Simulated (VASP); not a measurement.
# TiBrF3: relaxation of cell and atoms with PBE

TiBrF3:

```
Ti Br F
1.0
     5.89920    0.00000    0.00000
    -2.94960    5.10885    0.00000
     0.00000    0.00000    4.97006
Ti Br F
2 2 6
Direct
  0.00000 0.00000 0.48843
  0.00000 0.00000 0.98843
  0.66667 0.33333 0.74928
  0.33333 0.66667 0.24928
  0.85348 0.14652 0.23827
  0.70695 0.85348 0.73827
  0.14652 0.29305 0.73827
  0.85348 0.70695 0.23827
  0.14652 0.85348 0.73827
  0.29305 0.14652 0.23827
```

The cell was built by a generator and needn't be a form met in nature.

```
Program                : VASP 6.6.1
Task                   : relaxation of cell and atoms
Functional             : PBE
Potentials or basis    : VASP PAW PBE potentials, release 64 (Ti_sv, Br, F)
Cutoff                 : 520 eV
k mesh                 : 3 × 3 × 3
Occupations            : gaussian, width 0.15 eV
Spin                   : no spin polarisation
Further INCAR settings : PREC = Normal; LREAL = Auto; ALGO = Fast; EDIFF = 0.0001; IBRION = 2; EDIFFG = -0.08; NSW = 24; ISIF = 3
```

The relaxed volume is 18.55 Å³/atom. The relaxed cell is a = 6.315 Å, b = 6.315 Å, c = 5.370 Å, α = 90.00°, β = 90.00°, γ = 120.00°, the space group after relaxing (to 0.05 Å) is P6_3mc (No. 186) and the energy gained by relaxing is 100.1 meV/atom. The ionic steps are 24, the pressure after relaxing is 0.0 GPa and the largest force after relaxing is 0.060 eV/Å. The band gap on the k mesh is none (metal or under the smearing width).

Forces in eV/Å, atoms in the order of the input:
```
Ti   0.000  0.000 -0.060
Ti   0.000  0.000 -0.060
Br   0.000  0.000  0.000
Br   0.000  0.000  0.000
F   -0.025  0.015  0.020
F   -0.025 -0.015  0.020
F    0.000  0.029  0.020
F    0.000 -0.029  0.020
F    0.025 -0.015  0.020
F    0.025  0.015  0.020
```

Stress tensor (GPa, compression positive):
```
 0.19  0.00  0.00
 0.00  0.19  0.00
 0.00  0.00 -0.41
```

Step by step:
| step | energy change (eV) | largest force (eV/Å) | pressure (GPa) | volume (Å³) |
| --- | --- | --- | --- | --- |
| 1 | 0.0000 | 0.0882 | 10.34 | 149.79 |
| 2 | -0.3856 | 1.5655 | -3.66 | 171.67 |
| 3 | -0.4758 | 1.1427 | 0.00 | 164.35 |
| 4 | -0.7658 | 0.7062 | 0.31 | 169.59 |
| 5 | -0.9475 | 0.0660 | 0.44 | 180.25 |
| 6 | -0.9470 | 0.0515 | 0.82 | 179.57 |
| 7 | -0.9473 | 0.0553 | 0.92 | 179.88 |
| 8 | -0.9684 | 0.1736 | 3.59 | 184.49 |
| 9 | -0.7970 | 0.5926 | -5.46 | 198.73 |
| 10 | -0.9105 | 0.4001 | -2.96 | 192.11 |
| 11 | -0.9449 | 0.2784 | -2.04 | 188.45 |
| 12 | -0.9564 | 0.2098 | -1.41 | 186.46 |
| 13 | -0.9600 | 0.1948 | -1.15 | 185.47 |
| 14 | -0.9613 | 0.1756 | -0.99 | 184.98 |
| 15 | -0.9618 | 0.1707 | -0.87 | 184.73 |
| 16 | -0.9714 | 0.1031 | -1.21 | 186.00 |
| 17 | -0.9724 | 0.0874 | -0.95 | 186.17 |
| 18 | -0.9742 | 0.0855 | -0.63 | 186.51 |
| 19 | -0.9771 | 0.0907 | -0.75 | 187.18 |
| 20 | -0.9805 | 0.1009 | -0.72 | 188.52 |
| 21 | -0.9869 | 0.1163 | -0.02 | 187.19 |
| 22 | -0.9885 | 0.1596 | 0.39 | 186.31 |
| 23 | -0.9935 | 0.1064 | 0.10 | 186.02 |
| 24 | -1.0008 | 0.0603 | -0.01 | 185.45 |

Final structure:
```
CELL_PARAMETERS angstrom
6.31455 0.00000 0.00000
-3.15728 5.46856 0.00000
0.00000 0.00000 5.37049
ATOMIC_POSITIONS crystal
Ti 0.00000 0.00000 0.49013
Ti 0.00000 0.00000 0.99013
Br 0.66667 0.33333 0.74683
Br 0.33333 0.66667 0.24683
F 0.86839 0.13161 0.23851
F 0.73678 0.86839 0.73851
F 0.13161 0.26322 0.73851
F 0.86839 0.73678 0.23851
F 0.13161 0.86839 0.73851
F 0.26322 0.13161 0.23851
```

Levels at points of the mesh, in eV from the Fermi level:
```csv
k point,band 36,band 37,band 38,band 39,band 40,band 41,band 42,band 43,band 44,band 45
"(0.00, 0.00, 0.00)",-0.34,-0.34,-0.30,-0.02,0.00,0.00,0.13,0.13,0.66,0.66
```

It took 7.7 min on 1 thread of AMD EPYC 9R14 (Zen 4), on a shared host, peak memory 0.18 GiB.

Caveat: the k mesh is coarse (spacing up to 0.42 Å⁻¹), so the values aren't converged; the volume moved by over 15 % at a fixed basis, so the end points are rough; semilocal functionals often make such compounds metallic where correlation or magnetic order opens a gap, which also shifts bond lengths; the relaxation stopped at a loose force limit of 0.08 eV/Å, so its end isn't a converged minimum.
